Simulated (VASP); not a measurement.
Level of theory: PBE GGA, VASP's PBE PAW potentials (set 64) (plane waves; VASP).

VASP input:

### POSCAR
```
Li3N
1
    3.6285010000     0.0000000000     0.0000000000
   -1.8142500000     3.1423740000     0.0000000000
    0.0000000000     0.0000000000     3.8746840000
Li N
3 1
Direct
  0.0000000000   0.0000000000   0.5000000000
  0.3333330000   0.6666670000   0.0000000000
  0.6666670000   0.3333330000   0.0000000000
  0.0000000000   0.0000000000   0.0000000000
```

INCAR:
```
! general
SYSTEM  =  Li3N
PREC    =  Accurate
ENCUT   =  400
LREAL   =  .FALSE.
LASPH   =  .TRUE.

! electronic loop
EDIFF   =  1E-6
NELM    =  100
ALGO    =  Normal

! smearing
ISMEAR  =  0
SIGMA   =  0.01

! functional
GGA     =  PE

! ions
ISIF    =  2

! output
LWAVE   =  .FALSE.
LCHARG  =  .FALSE.
```

KPOINTS:
```
Automatic mesh
0
Gamma
6 6 5
0.5 0.5 0.5
```

POTCAR, in this order: Li_sv N (PBE.64 set). Program: vasp_std.

At this cut-off the stress carries a Pulay error, which pulls relaxed volumes low.

Estimate the energy per atom (σ→0), pressure.

| Item | Value |
|---|---|
| energy per atom (σ→0) | -3.913 eV/atom |
| pressure | -6.26 GPa |

### OSZICAR
```
...
DAV:   8    -0.156600077493E+02    0.79159E-01   -0.36186E-01   950   0.467E+00    0.113E+00
DAV:   9    -0.156513157662E+02    0.86920E-02   -0.45260E-02  1003   0.134E+00    0.363E-01
DAV:  10    -0.156524376934E+02   -0.11219E-02   -0.43354E-03   988   0.378E-01    0.899E-02
DAV:  11    -0.156522055502E+02    0.23214E-03   -0.18034E-03  1015   0.192E-01    0.314E-02
DAV:  12    -0.156522194002E+02   -0.13850E-04   -0.15361E-04   959   0.761E-02    0.154E-02
DAV:  13    -0.156522130438E+02    0.63564E-05   -0.35698E-05  1061   0.336E-02    0.145E-03
DAV:  14    -0.156522131382E+02   -0.94358E-07   -0.22092E-06   938   0.104E-02
   1 F= -.15652213E+02 E0= -.15652213E+02  d E =-.428794E-75
```

The structure comes from a computed database's Li3N entry; how it stands against other phases isn't given here. The cell was not relaxed at this level, and much of the negative pressure is the Pulay error of the low cut-off, not a real tension. The run is one of a series of settings (KPOINTS: a 6×6×5 mesh here, 5×5×5 in the base run, both shifted by (0.5, 0.5, 0.5)), some of them coarse on purpose.
